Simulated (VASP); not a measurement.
Computed with LDA (Ceperley-Alder, Perdew-Zunger), VASP's LDA PAW potentials (set 64) (plane waves; VASP).

The input files of a VASP run:

KPOINTS:
```
Automatic
0
gamma
  9 9 5
```

### INCAR
```
NSW=40   # most ionic steps
EDIFF=1E-6   # SCF stop (eV)
LASPH=.True.   # aspherical one-centre terms
LWAVE=.False.
ENCUT=620   # plane-wave cut-off (eV)
EDIFFG=-0.005
LREAL=.False.   # projection in real space or not
LCHARG=.False.
SIGMA=0.05
IBRION=2   # conjugate gradients
NELM=100   # most electronic steps
ISMEAR=0   # Gaussian
ISIF=4   # ions and shape, fixed volume
ALGO=Normal   # blocked Davidson
PREC=Accurate
SYSTEM=AlN
```

### POSCAR
```
AlN
1
    1.5612320275    -2.7041331882     0.0000000000
    1.5612320275     2.7041331882     0.0000000000
    0.0000000000     0.0000000000     5.0004788508
Al N
2 2
Direct
  0.6666670000   0.3333330000   0.5000700257
  0.3333330000   0.6666670000   0.0000700257
  0.6666670000   0.3333330000   0.8819299743
  0.3333330000   0.6666670000   0.3819299743
```

POTCAR, in this order: Al N (LDA.64 set). Program: vasp_std.

The resulting files:

### OSZICAR
```
       N       E                     dE             d eps       ncg     rms          rms(c)
DAV:   1     0.580896055637E+02    0.58090E+02   -0.84808E+03   864   0.138E+03
DAV:   2    -0.337759753004E+02   -0.91866E+02   -0.85221E+02  1280   0.225E+02
DAV:   3    -0.377909595265E+02   -0.40150E+01   -0.39955E+01  1136   0.517E+01
DAV:   4    -0.378203378450E+02   -0.29378E-01   -0.29371E-01  1016   0.539E+00
DAV:   5    -0.378206906890E+02   -0.35284E-03   -0.35283E-03  1084   0.580E-01    0.121E+01
DAV:   6    -0.329314739682E+02    0.48892E+01   -0.18225E+01  1012   0.319E+01    0.435E+00
DAV:   7    -0.328779541158E+02    0.53520E-01   -0.59422E-01   976   0.581E+00    0.272E+00
DAV:   8    -0.328241635805E+02    0.53791E-01   -0.84874E-02   992   0.295E+00    0.374E-01
DAV:   9    -0.328197744179E+02    0.43892E-02   -0.13641E-02  1072   0.848E-01    0.210E-01
DAV:  10    -0.328199239726E+02   -0.14955E-03   -0.71078E-04  1000   0.214E-01    0.103E-01
DAV:  11    -0.328198836604E+02    0.40312E-04   -0.94470E-05  1036   0.851E-02    0.204E-02
DAV:  12    -0.328198833824E+02    0.27797E-06   -0.13360E-06   824   0.103E-02
   1 F= -.32819883E+02 E0= -.32819883E+02  d E =-.328199E+02
       N       E                     dE             d eps       ncg     rms          rms(c)
DAV:   1    -0.328199564678E+02   -0.72807E-04   -0.42078E-03   864   0.618E-01    0.262E-02
DAV:   2    -0.328199422322E+02    0.14236E-04   -0.35873E-05  1096   0.565E-02    0.148E-02
DAV:   3    -0.328199339332E+02    0.82990E-05   -0.11864E-05  1080   0.292E-02    0.963E-04
DAV:   4    -0.328199339689E+02   -0.35655E-07   -0.57096E-07   472   0.687E-03
   2 F= -.32819934E+02 E0= -.32819934E+02  d E =-.505864E-04
       N       E                     dE             d eps       ncg     rms          rms(c)
DAV:   1    -0.328199581016E+02   -0.24168E-04   -0.23714E-03   864   0.464E-01    0.196E-02
DAV:   2    -0.328199499935E+02    0.81081E-05   -0.20168E-05  1096   0.423E-02    0.111E-02
DAV:   3    -0.328199452748E+02    0.47187E-05   -0.67237E-06  1076   0.220E-02    0.682E-04
DAV:   4    -0.328199452988E+02   -0.23977E-07   -0.32631E-07   440   0.516E-03
   3 F= -.32819945E+02 E0= -.32819945E+02  d E =-.619163E-04
```

File OUTCAR:
```
------------------------ aborting loop because EDIFF is reached ----------------------------------------
  FORCE on cell =-STRESS in cart. coord.  units (eV):
  Direction    XX          YY          ZZ          XY          YZ          ZX
  --------------------------------------------------------------------------------------
  Total       -1.6143630     -1.6143630     -1.6255163      0.0000000      0.0000000      0.0000000
  in kB      -61.2596708    -61.2596705    -61.6829027      0.0000000      0.0000000      0.0000000
  external PRESSURE =     -61.4007480 kB  Pullay stress =       0.0000000 kB
  volume of cell :       42.22
      direct lattice vectors                 reciprocal lattice vectors
     1.560458863 -2.702794028  0.000000000     0.320418572 -0.184993749  0.000000000
     1.560458863  2.702794028  0.000000000     0.320418572  0.184993749  0.000000000
     0.000000000  0.000000000  5.005435278     0.000000000  0.000000000  0.199782825
  FREE ENERGIE OF THE ION-ELECTRON SYSTEM (eV)
  ---------------------------------------------------
  free  energy   TOTEN  =       -32.8199452988 eV

  energy  without entropy=      -32.8199452988  energy(sigma->0) =      -32.81994530

 reached required accuracy - stopping structural energy minimisation
```
(Selected blocks of OUTCAR.)

**CONTCAR**
```
AlN
   1.00000000000000
     1.5604588629009120   -2.7027940282426011    0.0000000000000000
     1.5604588629009120    2.7027940282426011    0.0000000000000000
     0.0000000000000000    0.0000000000000000    5.0054352780725164
  Al              N
     2     2
Direct
     0.6666669999999968    0.3333330000000032    0.5002863508632740
     0.3333330000000032    0.6666669999999968    0.0002863508632740
     0.6666669999999968    0.3333330000000032    0.8817136491367239
     0.3333330000000032    0.6666669999999968    0.3817136491367238
```

The compound is AlN in the wurtzite structure. This cell is one point of a volume scan, at 1.03 of the reference volume. Symmetry was kept, so distortions that lower it aren't found.
